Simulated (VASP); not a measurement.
Input of a VASP 6.6.1 run:

INCAR

```
SYSTEM = Si37PO30
PREC = Accurate
ENCUT = 400
EDIFF = 1E-7
ISMEAR = 0
SIGMA = 0.02
LREAL = .False.
LASPH = .True.
NELM = 60
ALGO = Fast
ISIF = 2
LWAVE = .False.
LCHARG = .False.
GGA = PE
NBANDS = 206
NELECT = 332
```

The input KPOINTS:

```
regular mesh
0
Gamma
  2 2 1
  0 0 0
```

The input POSCAR:

```
Si37PO30
1.0
    7.6799969400      0.0000352300      0.0068515500
    0.0000352300      7.6795939000     -0.0789777700
    0.0173134200     -3.8655216700     19.4891854700
P Si O
1 37 30
Direct
    0.3279103400      0.2377303700      0.0250998800
    0.1709329600      0.7659116300      0.0197232600
    0.7291293000      0.2427706800      0.0057920900
    0.7856863000      0.7178535700      0.0081065800
    0.2509378100      0.5132896600      0.9386390900
    0.2465874400      0.0236059800      0.9273508900
    0.7487396100      0.4489364500      0.9321915400
    0.7650480600      0.9534853100      0.9405056400
    0.4984759300      0.4477038600      0.8653605300
    0.5071008600      0.9281282700      0.8694787800
    0.0017974500      0.4352757100      0.8652516800
    0.9954331200      0.9628122600      0.8583371900
    0.5029286600      0.6523039100      0.7915390500
    0.4924134600      0.1528522900      0.8010983400
    0.0050920500      0.6621046600      0.7992778300
    0.9892001300      0.1624827800      0.7852228900
    0.7604855800      0.6277524900      0.7251655300
    0.7288522800      0.1167650800      0.7226381300
    0.2454119600      0.6086149200      0.7247152700
    0.2545963700      0.1212912900      0.7240824600
    0.7465224200      0.8297287800      0.6480352900
    0.7462061500      0.3389420000      0.6591803800
    0.2479007600      0.8311261300      0.6604795200
    0.2520428100      0.3252213800      0.6474985800
    0.0125601000      0.8399046100      0.5864904600
    0.9850316200      0.2504935000      0.5864928300
    0.4824693800      0.7509492700      0.5856434300
    0.5138718300      0.3425979000      0.5840237600
    0.0188501800      0.2915567000      0.1225097000
    0.4868627000      0.7996969600      0.1216325200
    0.2476097000      0.5956491500      0.2108289500
    0.7481342100      0.0934448800      0.2077964900
    0.4991337900      0.3903045700      0.2971805800
    0.9979728400      0.8937148400      0.2975111900
    0.7485980600      0.6881079700      0.3853394100
    0.2482435300      0.1892618800      0.3854156600
    0.9993615200      0.4858237500      0.4733142700
    0.4979832900      0.9866406900      0.4729106700
    0.2759761700      0.4331614000      0.0109652900
    0.1282349700      0.9232121200      0.9795560200
    0.0843556000      0.4819673500      0.1692678500
    0.9085816600      0.1639267400      0.1646199200
    0.5880144000      0.9754037200      0.1654290200
    0.4103321900      0.6630906200      0.1680304300
    0.3426235500      0.4646694600      0.2548980900
    0.1541342100      0.7752197800      0.2543496700
    0.8448575400      0.9651497500      0.2526513100
    0.6510236800      0.2706393900      0.2515511100
    0.5965621600      0.5670839100      0.3411227100
    0.4046592900      0.2589216400      0.3416247800
    0.0925126200      0.0722371700      0.3417713100
    0.9021812800      0.7627191300      0.3417125900
    0.8412058900      0.5500745800      0.4283865600
    0.6543419100      0.8714785900      0.4279141600
    0.3385347800      0.0497878000      0.4283642400
    0.1577529800      0.3748262100      0.4280076600
    0.2035168300      0.2035857500      0.0891076300
    0.8830767900      0.3204993900      0.0622113200
    0.6317370500      0.7082239900      0.0653264900
    0.3147122200      0.8438503600      0.0793489100
    0.5365273900      0.2407143200      0.0457807200
    0.9760977400      0.7283683500      0.0498773600
    0.0631764200      0.6732325100      0.5221250300
    0.9357747800      0.3495961000      0.5221137900
    0.9998354000      0.0302031300      0.5580078900
    0.5657627600      0.1748044100      0.5201849300
    0.4320439400      0.8547804400      0.5229086700
    0.4955657800      0.5314481400      0.5549410500
```

Potentials or basis: VASP PAW PBE potentials, release 64 (P, Si, O).

Command:

```bash
$ cat potpaw_PBE.64/P/POTCAR potpaw_PBE.64/Si/POTCAR potpaw_PBE.64/O/POTCAR > POTCAR
$ mpirun -np 1 vasp_std > vasp.out
```

(1) Predict the largest force.

(2) Predict the band gap on the k mesh.

Answers

(1) 3.308 eV/Å.

(2) 0.61 eV, indirect (least direct gap 0.66 eV).

Caveat: the cell is charged against a uniform background, so pressure and absolute levels hang on convention.

Cost: the PBE single point behind this (68 atoms in its input) took 40 min of wall time on one MPI rank of Intel Xeon Platinum 8259CL (Skylake/Cascade Lake). The host was shared with other jobs.
